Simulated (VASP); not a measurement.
# HfAs2S2 (an interface model) in VASP: further runs, part 2 of 2

VASP 6.6.1.

## (3) Relaxation of the atoms, LDA

INCAR reads:

```
SYSTEM = HfAs2S2
  ALGO = Normal
  DIPOL = 0.5 0.5 0.494
  EDIFF = 1E-6
  EDIFFG = -0.006
  ENCUT = 520
  IBRION = 2
  IDIPOL = 3
  ISIF = 2
  ISMEAR = 0
  LASPH = .TRUE.
  LCHARG = .FALSE.
  LDIPOL = .TRUE.
  LREAL = .FALSE.
  LWAVE = .FALSE.
  NELM = 100
  NSW = 90
  PREC = Accurate
  SIGMA = 0.04
```

KPOINTS reads:

```
k-points
0
G
  12 12 1
  0 0 0
```

POSCAR reads:

```
HfAs2S2
1.0
    3.5388401944      0.0000000000      0.0000000000
   -1.7694200972      3.0647254929      0.0000000000
    0.0000000000      0.0000000000     22.2800000000
S Hf As
2 1 2
Selective dynamics
Direct
    0.3333330000      0.6666670000      0.3366247756  F F T
    0.6666670000      0.3333330000      0.4658886894  T T T
    0.0000000000      0.0000000000      0.4012567325  T T T
    0.3333330000      0.6666670000      0.6005385996  F F T
    0.0000000000      0.0000000000      0.6633752244  T T T
```

Potentials or basis: VASP PAW LDA potentials, release 64 (S, Hf_pv, As).

Run with:

```
$ cat potpaw_LDA.64/S/POTCAR potpaw_LDA.64/Hf_pv/POTCAR potpaw_LDA.64/As/POTCAR > POTCAR
$ mpirun -np 1 vasp_std > vasp.out
```

OUTCAR:

```text
SYSTEM = HfAs2S2
   EDIFF = 1E-6
   EDIFFG = -0.006
   ENCUT = 520
   IBRION = 2
   ISIF = 2
   ISMEAR = 0
   LASPH = .TRUE.
   LREAL = .FALSE.
   NELM = 100
   NSW = 90
   PREC = Accurate

 ion  position               nearest neighbor table
   1  0.333  0.667  0.337-   3 2.50   3 2.50   3 2.50
   2  0.667  0.333  0.466-   3 2.50   3 2.50   3 2.50
   3  0.000  0.000  0.401-   1 2.50   2 2.50   1 2.50   2 2.50   2 2.50   1 2.50
   4  0.333  0.667  0.601-   5 2.48   5 2.48   5 2.48
   5  0.000  0.000  0.663-   4 2.48   4 2.48   4 2.48

  LATTYP: Found a hexagonal cell.
 ALAT       =     3.5388401944
 C/A-ratio  =     6.2958480112

  Lattice vectors:

[... 403 lines left out ...]
  free energy    TOTEN  =       -35.35531468 eV

  energy without entropy =      -35.35530219  energy(sigma->0) =      -35.35530844

 E-fermi :  -1.1201     XC(G=0):  -5.0240

 val. band max:       -1.1994856034   @ k =   0.0000   0.0000   0.0000
 cond. band min:      -1.0370970597   @ k =   0.5000   0.0000   0.0000
 fundamental gap:      0.1623885437
 Fermi energy:        -1.1201057655

 k-point     1 :       0.0000    0.0000    0.0000
  band No.  band energies     occupation
      1     -32.3062      2.00000
      2     -32.1732      2.00000
      3     -32.1732      2.00000
      4     -15.2300      2.00000
      5     -14.9943      2.00000
      6     -13.5904      2.00000
[... 426 lines left out ...]
     19       1.5831      0.00000
     20       1.7590      0.00000

------------------------ aborting loop because EDIFF is reached ----------------------------------------

 vacuum level on the upper side and lower side of the slab       (xc-potential included)        -0.116        -0.044

  FORCE on cell =-STRESS in cart. coord.  units (eV):
  Direction    XX          YY          ZZ          XY          YZ          ZX
  --------------------------------------------------------------------------------------
  -------------------------------------------------------------------------------------
  Total        0.2287867      0.2287867     -0.0394623     -0.0000000     -0.0000000      0.0000000
  in kB        1.5169582      1.5169582     -0.2616526     -0.0000000     -0.0000000      0.0000000
  external PRESSURE =       0.9240879 kB  Pullay stress =       0.0000000 kB
[... 20 lines left out ...]
  FREE ENERGIE OF THE ION-ELECTRON SYSTEM (eV)
  ---------------------------------------------------
  free  energy   TOTEN  =       -35.3553146788 eV

  energy  without entropy=      -35.3553021927  energy(sigma->0) =      -35.35530844

 reached required accuracy - stopping structural energy minimisation

 vacuum level on the upper side and lower side of the slab         4.342         4.397
```

OSZICAR:

```text
N       E                     dE             d eps       ncg     rms          rms(c)
DAV:   1     0.180867238372E+03    0.18087E+03   -0.13889E+04   912   0.126E+03
DAV:   2    -0.178348206864E+02   -0.19870E+03   -0.19424E+03  1116   0.232E+02
DAV:   3    -0.364771161261E+02   -0.18642E+02   -0.18433E+02   876   0.710E+01
DAV:   4    -0.370771578235E+02   -0.60004E+00   -0.59689E+00  1008   0.140E+01
[... 166 lines left out ...]
DAV:   1    -0.353553102532E+02    0.15807E-05   -0.14651E-04   760   0.733E-02    0.733E-03
DAV:   2    -0.353553109670E+02   -0.71380E-06   -0.87901E-06   868   0.175E-02
  21 F= -.35355311E+02 E0= -.35355305E+02  d E =-.689445E-04
       N       E                     dE             d eps       ncg     rms          rms(c)
DAV:   1    -0.353553141281E+02   -0.38749E-05   -0.11470E-04   760   0.641E-02    0.132E-02
DAV:   2    -0.353553146788E+02   -0.55070E-06   -0.74160E-06   916   0.165E-02
  22 F= -.35355315E+02 E0= -.35355308E+02  d E =-.371181E-05
```

It took 8.3 min on 1 thread of Intel Xeon 6975P-C (Granite Rapids), shared host; peak memory 0.36 GiB.

What came out:

```yaml
Free_energy: -35.3553 eV
Energy_gained_by_relaxing: 2.7 meV/atom
Ionic_steps: 22
Band_gap_on_the_k_mesh: 0.16 eV, indirect (least direct gap 1.00 eV)
```

Step by step:
| step | energy change (eV) | largest force (eV/Å) | pressure (GPa) |
| --- | --- | --- | --- |
| 1 | 0.0000 | 0.2487 | 0.11 |
| 2 | -0.0039 | 0.0947 | 0.09 |
| 3 | -0.0039 | 0.0945 | 0.09 |
| 4 | -0.0046 | 0.0542 | 0.00 |
| 5 | -0.0048 | 0.0537 | -0.06 |
| 6 | -0.0051 | 0.0494 | -0.06 |
| 7 | -0.0059 | 0.0554 | -0.06 |
| 8 | -0.0072 | 0.1277 | -0.07 |
| 9 | -0.0085 | 0.2655 | -0.07 |
| 10 | -0.0085 | 0.2633 | -0.07 |
| 11 | -0.0088 | 0.2568 | -0.07 |
| 12 | -0.0093 | 0.2429 | -0.06 |
| 13 | -0.0102 | 0.2179 | -0.05 |
| 14 | -0.0117 | 0.1648 | -0.02 |
| 15 | -0.0134 | 0.0583 | 0.04 |
| 16 | -0.0135 | 0.0352 | 0.06 |
| 17 | -0.0135 | 0.0374 | 0.06 |
| 18 | -0.0136 | 0.0278 | 0.07 |
| 19 | -0.0136 | 0.0139 | 0.08 |
| 20 | -0.0136 | 0.0086 | 0.09 |
| 21 | -0.0136 | 0.0074 | 0.09 |
| 22 | -0.0136 | 0.0050 | 0.09 |

Final structure:
```
CELL_PARAMETERS angstrom
3.53884 0.00000 0.00000
-1.76942 3.06473 0.00000
0.00000 0.00000 22.28000
ATOMIC_POSITIONS crystal
S 0.33333 0.66667 0.34005
S 0.66667 0.33333 0.47057
Hf 0.00000 0.00000 0.40495
As 0.33333 0.66667 0.59505
As 0.00000 0.00000 0.65706
```

Levels at points of the mesh, in eV from the valence-band top:
```tsv
k point	band 14	band 15	band 16	band 17	band 18	band 19
(0.00, 0.00, 0.00)	-0.11	0.00	0.00	1.18	1.18	1.82
(0.50, 0.00, 0.00)	-2.05	-1.77	-1.39	0.16	1.99	2.91
```

Caveat: spin-orbit coupling is left out, which moves the levels of the heavy elements.
